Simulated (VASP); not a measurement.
# Ge4I in VASP: work function with PBE

Aim: the work function of Ge4I with PBE.

Everything below comes from runs of VASP 6.6.1. Logs are shortened: lines on timing, memory, paths and dates and some standing lists are left out, and cuts for length are marked.

**1. Starting point**

The cell holds a slab with vacuum, 10 atoms: a = 4.070 Å, b = 4.070 Å, c = 29.901 Å, α = 90.00°, β = 90.00°, γ = 120.00°.

The cell was built by a generator and needn't be a form met in nature.

**2. Work function, PBE**

Input file INCAR:

```
SYSTEM = Ge4I
  ALGO = Normal
  DIPOL = 0.5 0.5 0.500
  EDIFF = 1E-6
  ENCUT = 700
  GGA = PE
  IDIPOL = 3
  ISIF = 2
  ISMEAR = 0
  KPAR = 4
  LASPH = .TRUE.
  LCHARG = .TRUE.
  LDIPOL = .TRUE.
  LREAL = .FALSE.
  LVACPOTAV = .TRUE.
  LVHAR = .TRUE.
  LWAVE = .FALSE.
  NELM = 80
  PREC = Accurate
  SIGMA = 0.03
```

Input file KPOINTS:

```
k-points
0
G
  7 7 1
  0 0 0
```

Input file POSCAR:

```
Ge4I                                    
1.0
    4.0702056100      0.0000000000      0.0000000000
   -2.0351028600      3.5249014400      0.0000000000
    0.0000000000      0.0000000000     29.9007684000
  Ge              I             
     8     2
Direct
     1.0000000000000000    0.0000000000000000    0.3197764204457328
     0.6666669999999968    0.3333330000000032    0.3467677902723872
     0.6666669999999968    0.3333330000000032    0.4303324138563091
     0.3333330000000032    0.6666669999999968    0.4582576483619137
     0.3333330000000032    0.6666669999999968    0.5417423516380864
     1.0000000000000000    0.0000000000000000    0.5696675861436908
     0.0000000000000000    1.0000000000000000    0.6532322097276126
     0.6666669999999968    0.3333330000000032    0.6802235795542670
     0.6666669999999968    0.3333330000000032    0.7655425204331074
     0.0000000000000000    0.0000000000000000    0.2344574795668927
```

Potentials or basis: VASP PAW PBE potentials, release 64 (Ge_d, I).

Started as:

```
$ cat potpaw_PBE.64/Ge_d/POTCAR potpaw_PBE.64/I/POTCAR > POTCAR
$ mpirun -np 4 vasp_std > vasp.out
```

OUTCAR:

```text
SYSTEM = Ge4I
   EDIFF = 1E-6
   ENCUT = 700
   GGA = PE
   ISIF = 2
   ISMEAR = 0
   LASPH = .TRUE.
   LREAL = .FALSE.
   NELM = 80
   PREC = Accurate

 ion  position               nearest neighbor table
   1  0.000  0.000  0.320-   2 2.48   2 2.48   2 2.48  10 2.55
   2  0.667  0.333  0.347-   1 2.48   1 2.48   1 2.48   3 2.50
   3  0.667  0.333  0.430-   4 2.49   4 2.49   4 2.49   2 2.50
   4  0.333  0.667  0.458-   3 2.49   3 2.49   3 2.49   5 2.50
   5  0.333  0.667  0.542-   6 2.49   6 2.49   6 2.49   4 2.50
   6  0.000  0.000  0.570-   5 2.49   5 2.49   5 2.49   7 2.50
   7  0.000  0.000  0.653-   8 2.48   8 2.48   8 2.48   6 2.50
   8  0.667  0.333  0.680-   7 2.48   7 2.48   7 2.48   9 2.55
   9  0.667  0.333  0.766-   8 2.55
  10  0.000  0.000  0.234-   1 2.55

  LATTYP: Found a hexagonal cell.
 ALAT       =     4.0702056100
 C/A-ratio  =     7.3462550213

  Lattice vectors:

 A1 = (   4.0702056100,   0.0000000000,   0.0000000000)
 A2 = (  -2.0351028600,   3.5249014400,   0.0000000000)
 A3 = (   0.0000000000,   0.0000000000,  29.9007684000)

Analysis of symmetry for initial positions (statically):
=====================================================================
 Subroutine PRICEL returns:
 Original cell was already a primitive cell.

 Routine SETGRP: Setting up the symmetry group for a
 hexagonal supercell.

 Subroutine GETGRP returns: Found 12 space group operations
 (whereof  6 operations were pure point group operations)
 out of a pool of 24 trial point group operations.

The static configuration has the point symmetry C_3v.
 The point group associated with its full space group is D_3d.

Analysis of symmetry for dynamics (positions and initial velocities):
=====================================================================
 Subroutine PRICEL returns:
 Original cell was already a primitive cell.

 Routine SETGRP: Setting up the symmetry group for a
 hexagonal supercell.

 Subroutine GETGRP returns: Found 12 space group operations
 (whereof  6 operations were pure point group operations)
 out of a pool of 24 trial point group operations.

The dynamic configuration has the point symmetry C_3v.
 The point group associated with its full space group is D_3d.

 Subroutine INISYM returns: Found 12 space group operations
 (whereof  6 operations are pure point group operations),
 and found     1 'primitive' translations

----------------------------------------------------------------------------------------

                                     Primitive cell

  volume of cell :     428.9885

  direct lattice vectors                    reciprocal lattice vectors
     4.070205610  0.000000000  0.000000000     0.245687834  0.141847942  0.000000000
    -2.035102860  3.524901440  0.000000000     0.000000000  0.283695875  0.000000000
     0.000000000  0.000000000 29.900768400     0.000000000  0.000000000  0.033443957

  length of vectors
     4.070205610  4.070205623 29.900768400     0.283695876  0.283695875  0.033443957

  position of ions in fractional coordinates (direct lattice)
     0.000000000  0.000000000  0.319776420
     0.666667000  0.333333000  0.346767790
     0.666667000  0.333333000  0.430332414
     0.333333000  0.666667000  0.458257648
     0.333333000  0.666667000  0.541742352
     0.000000000  0.000000000  0.569667586
     0.000000000  0.000000000  0.653232210
     0.666667000  0.333333000  0.680223580
     0.666667000  0.333333000  0.765542520
     0.000000000  0.000000000  0.234457480

  ion indices of the primitive-cell ions
   primitive index   ion index
                 1           1
                 2           2
                 3           3
                 4           4
                 5           5
                 6           6
                 7           7
                 8           8
                 9           9
                10          10

----------------------------------------------------------------------------------------

 KPOINTS: k-points

Automatic generation of k-mesh.
 Grid dimensions read from file:
 generate k-points for:    7    7    1

 Generating k-lattice:

  Cartesian coordinates                     Fractional coordinates (reciprocal lattice)
     0.035098262  0.020263992  0.000000000     0.142857143  0.000000000  0.000000000
     0.000000000  0.040527982  0.000000000     0.000000000  0.142857143  0.000000000
     0.000000000  0.000000000  0.033443957     0.000000000  0.000000000  1.000000000

  Length of vectors
     0.040527982  0.040527982  0.033443957

  Shift w.r.t. Gamma in fractional coordinates (k-lattice)
     0.000000000  0.000000000  0.000000000

 Subroutine IBZKPT returns following result:
 ===========================================

 Found      8 irreducible k-points:

 Following reciprocal coordinates:
            Coordinates               Weight
  0.000000  0.000000  0.000000      1.000000
  0.142857  0.000000  0.000000      6.000000
  0.285714  0.000000  0.000000      6.000000
  0.428571  0.000000  0.000000      6.000000
  0.142857  0.142857  0.000000      6.000000
  0.285714  0.142857  0.000000     12.000000
  0.428571  0.142857  0.000000      6.000000
  0.285714  0.285714  0.000000      6.000000
   k-points           NKPTS =      8   k-points in BZ     NKDIM =      8   number of bands    NBANDS=     75
   number of dos      NEDOS =    301   number of ions     NIONS =     10
   total plane-waves  NPLWV = 349920
   dimension x,y,z NGX =    36 NGY =   36 NGZ =  270
   dimension x,y,z NGXF=    72 NGYF=   72 NGZF=  540
   ions per type =               8   2
   NGX,Y,Z   is equivalent  to a cutoff of  14.70, 14.70, 15.01 a.u.
   NGXF,Y,Z  is equivalent  to a cutoff of  29.41, 29.41, 30.02 a.u.
 SYSTEM =  Ge4I
   PREC   = accura    normal or accurate (medium, high low for compatibility)
   ISTART =      0    job   : 0-new  1-cont  2-samecut
   ICHARG =      2    charge: 1-file 2-atom 10-const
   ISPIN  =      1    spin polarized calculation?
   LNONCOLLINEAR =      F non collinear calculations
   LSORBIT =      F    spin-orbit coupling
   LASPH  =      T    aspherical Exc in radial PAW
   ENCUT  =  700.0 eV  51.45 Ry    7.17 a.u.   8.78  8.78 64.50*2*pi/ulx,y,z
   NELM   =     80;   NELMIN=  2; NELMDL= -5     # of ELM steps
   EDIFF  = 0.1E-05   stopping-criterion for ELM
   LREAL  =      F    real-space projection
   EDIFFG = 0.1E-04   stopping-criterion for IOM
   NSW    =      0    number of steps for IOM
   IBRION =     -1    ionic relax: 0-MD 1-quasi-New 2-CG
   NFREE  =      0    steps in history (QN), initial steepest desc. (CG)
   ISIF   =      2    stress and relaxation
   ISYM   =      2    0-nonsym 1-usesym 2-fastsym
   POTIM  = 0.5000    time-step for ionic-motion
   TEBEG  =    0.0;   TEEND  =   0.0 temperature during run
   PSTRESS=    0.0 pullay stress
   NELECT =     126.0000    total number of electrons
   NUPDOWN=      -1.0000    fix difference up-down
   EMIN   =  10.00;   EMAX   =-10.00  energy-range for DOS
   EFERMI =   0.00;   METHOD = LEGACY
   ISMEAR =     0;   SIGMA  =   0.03  broadening in eV -4-tet -1-fermi 0-gaus
   EFERMI_NEDOS =   21; number of points for ismear=-14 and -15
   IALGO  =     38    algorithm
   IMIX   =      4    mixing-type and parameters
     AMIX     =   0.40;   BMIX     =  1.00
     AMIX_MAG =   1.60;   BMIX_MAG =  1.00
  volume/ion in A,a.u.               =      42.90       289.50
  Fermi-wavevector in a.u.,A,eV,Ry     =   1.088219  2.056436 16.112310  1.184221
  Thomas-Fermi vector in A             =   2.224396
   LORBIT       =      0    0 simple, 1 ext, 2 COOP (PROOUT), +10 PAW based schemes
   GGA     = PE    functional components
   LHFCALC =     F    Hartree Fock is set to
   AEXX    =    0.0000 exact exchange contribution
   IVDW    =     0    specifies the selected vdW correction
   LEPSILON=     F    determine dielectric tensor
   LRPA    =     F    only Hartree local field effects (RPA)
 non-spin polarized calculation
 Gauss-broadening in eV      SIGMA  =   0.03
  energy-cutoff  :      700.00
  volume of cell :      428.99
 maximum number of plane-waves:     18063
 NGX is ok and might be reduce to    36
   NGX = 17   NGY = 17   NGZ =129

 number of electron     126.0000055 magnetization

 dipolmoment           0.000000      0.000000     -0.000000 electrons x Angstroem

 Free energy of the ion-electron system (eV)
  ---------------------------------------------------
  ext. energy  EPLUGINS =         0.00000000
  ---------------------------------------------------
  free energy    TOTEN  =       -39.57064142 eV

  energy without entropy =      -39.56985187  energy(sigma->0) =      -39.57024664

 E-fermi :   0.9197     XC(G=0):  -6.1902

 val. band max:        0.9126953318   @ k =   0.0000   0.0000   0.0000
 cond. band min:       0.9387111413   @ k =   0.0000   0.0000   0.0000
 fundamental gap:      0.0260158095
 Fermi energy:         0.9197138901

 k-point     1 :       0.0000    0.0000    0.0000
  band No.  band energies     occupation
      1     -24.0922      2.00000
      2     -24.0922      2.00000
      3     -24.0921      2.00000
      4     -24.0921      2.00000
      5     -24.0864      2.00000
      6     -24.0864      2.00000
[... 67 lines left out ...]
     74       4.4572      0.00000
     75       4.4650      0.00000

 k-point     2 :       0.1429    0.0000    0.0000
  band No.  band energies     occupation
      1     -24.0985      2.00000
      2     -24.0984      2.00000
      3     -24.0940      2.00000
      4     -24.0940      2.00000
      5     -24.0835      2.00000
      6     -24.0835      2.00000
[... 67 lines left out ...]
     74       4.5888      0.00000
     75       4.6755      0.00000

 k-point     3 :       0.2857    0.0000    0.0000
  band No.  band energies     occupation
      1     -24.1037      2.00000
      2     -24.1036      2.00000
      3     -24.0965      2.00000
      4     -24.0965      2.00000
      5     -24.0825      2.00000
      6     -24.0825      2.00000
[... 67 lines left out ...]
     74       5.6934      0.00000
     75       6.1380      0.00000

 k-point     4 :       0.4286    0.0000    0.0000
  band No.  band energies     occupation
      1     -24.1044      2.00000
      2     -24.1043      2.00000
      3     -24.0974      2.00000
      4     -24.0974      2.00000
      5     -24.0825      2.00000
      6     -24.0824      2.00000
[... 67 lines left out ...]
     74       6.0720      0.00000
     75       6.0948      0.00000

 k-point     5 :       0.1429    0.1429    0.0000
  band No.  band energies     occupation
      1     -24.1025      2.00000
      2     -24.1025      2.00000
      3     -24.0975      2.00000
      4     -24.0975      2.00000
      5     -24.0819      2.00000
      6     -24.0819      2.00000
[... 67 lines left out ...]
     74       5.2994      0.00000
     75       5.3968      0.00000

 k-point     6 :       0.2857    0.1429    0.0000
  band No.  band energies     occupation
      1     -24.1048      2.00000
      2     -24.1047      2.00000
      3     -24.1008      2.00000
      4     -24.1007      2.00000
      5     -24.0815      2.00000
      6     -24.0814      2.00000
[... 67 lines left out ...]
     74       5.8493      0.00000
     75       6.0177      0.00000

 k-point     7 :       0.4286    0.1429    0.0000
  band No.  band energies     occupation
      1     -24.1045      2.00000
      2     -24.1045      2.00000
      3     -24.1025      2.00000
      4     -24.1025      2.00000
      5     -24.0816      2.00000
      6     -24.0815      2.00000
[... 67 lines left out ...]
     74       5.5219      0.00000
     75       5.8401      0.00000

 k-point     8 :       0.2857    0.2857    0.0000
  band No.  band energies     occupation
      1     -24.1069      2.00000
      2     -24.1069      2.00000
      3     -24.1046      2.00000
      4     -24.1046      2.00000
      5     -24.0811      2.00000
      6     -24.0811      2.00000
[... 67 lines left out ...]
     74       6.0340      0.00000
     75       6.1629      0.00000

------------------------ aborting loop because EDIFF is reached ----------------------------------------

  FORCE on cell =-STRESS in cart. coord.  units (eV):
  Direction    XX          YY          ZZ          XY          YZ          ZX
  --------------------------------------------------------------------------------------
  -------------------------------------------------------------------------------------
  Total        2.9763535      2.9763534     -0.3260348     -0.0000000      0.0000000     -0.0000000
  in kB       11.1160224     11.1160223     -1.2176681     -0.0000002      0.0000000     -0.0000000
  external PRESSURE =       7.0047922 kB  Pullay stress =       0.0000000 kB

 VOLUME and BASIS-vectors are now :
 -----------------------------------------------------------------------------
  energy-cutoff  :      700.00
  volume of cell :      428.99
      direct lattice vectors                 reciprocal lattice vectors
     4.070205610  0.000000000  0.000000000     0.245687834  0.141847942  0.000000000
    -2.035102860  3.524901440  0.000000000     0.000000000  0.283695875  0.000000000
     0.000000000  0.000000000 29.900768400     0.000000000  0.000000000  0.033443957

 POSITION                                       TOTAL-FORCE (eV/Angst)
 -----------------------------------------------------------------------------------
      0.00000      0.00000      9.56156        -0.000000     -0.000000      0.010058
      2.03510      1.17497     10.36862        -0.000000      0.000000      0.009865
      2.03510      1.17497     12.86727        -0.000000      0.000000      0.004823
     -0.00000      2.34994     13.70226         0.000000      0.000000     -0.002757
     -0.00000      2.34994     16.19851        -0.000000     -0.000000      0.002757
      0.00000      0.00000     17.03350         0.000000     -0.000000     -0.004823
      0.00000      0.00000     19.53215         0.000000     -0.000000     -0.009865
      2.03510      1.17497     20.33921         0.000000      0.000000     -0.010058
      2.03510      1.17497     22.89031         0.000000     -0.000000     -0.004309
      0.00000      0.00000      7.01046        -0.000000      0.000000      0.004309
 -----------------------------------------------------------------------------------
    total drift:                               -0.002214      0.001278      0.001539

  FREE ENERGIE OF THE ION-ELECTRON SYSTEM (eV)
  ---------------------------------------------------
  free  energy   TOTEN  =       -39.5706414211 eV

  energy  without entropy=      -39.5698518660  energy(sigma->0) =      -39.57024664

 vacuum level on the upper side and lower side of the slab         5.699         5.699
```

It took 4.2 min on 4 MPI ranks of Intel Xeon Platinum 8488C (Sapphire Rapids), shared host; peak memory 0.88 GiB.

What came out:

* Free energy: -39.5706 eV
* Largest force: 0.010 eV/Å
* Band gap on the k mesh: 0.03 eV, direct
* Ionisation potential of the upper face: 4.79 eV

Forces on the atoms (eV/Å):
```
Ge   0.000  0.000  0.010
Ge   0.000  0.000  0.010
Ge   0.000  0.000  0.005
Ge   0.000  0.000 -0.003
Ge   0.000  0.000  0.003
Ge   0.000  0.000 -0.005
Ge   0.000  0.000 -0.010
Ge   0.000  0.000 -0.010
I    0.000  0.000 -0.004
I    0.000  0.000  0.004
```

Caveat: spin-orbit coupling is left out, which moves the levels of the heavy elements.
